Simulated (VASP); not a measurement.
```
EuS
1.0
    0.00000     2.88859     2.88859
    2.88859     0.00000     2.88859
    2.88859     2.88859     0.00000
Eu S
1 1
Direct
  0.00000   0.00000   0.00000
  0.51298   0.48702   0.51298
```

Method: PBEsol GGA, VASP's PBE PAW potentials (set 64) (plane waves; VASP 6.6.1). Settings: 480 eV cut-off, 8×8×8 Γ-centred mesh, Gaussian smearing of 0.050 eV, potentials Eu_2 S.

The 4f electrons are frozen in the core of the lanthanide potential, so 4f levels, which can set the real gap, and their magnetism are missing.

**Question.** Predict the energy per atom (σ→0), largest force, band gap (on the k-mesh) with the smallest direct gap where there is one.

**Answer.** 
| Property | Value |
|---|---|
| band gap (on the k-mesh) | 1.74 eV |
| smallest direct gap (on the k-mesh) | 2.16 eV |
| energy per atom (σ→0) | -5.661 eV/atom |
| largest force | 0.01013 Ry/bohr |

Only differences to runs with the same potentials and settings are physical.

The compound is EuS in the rock salt structure. This cell was strained or had an atom moved on purpose.
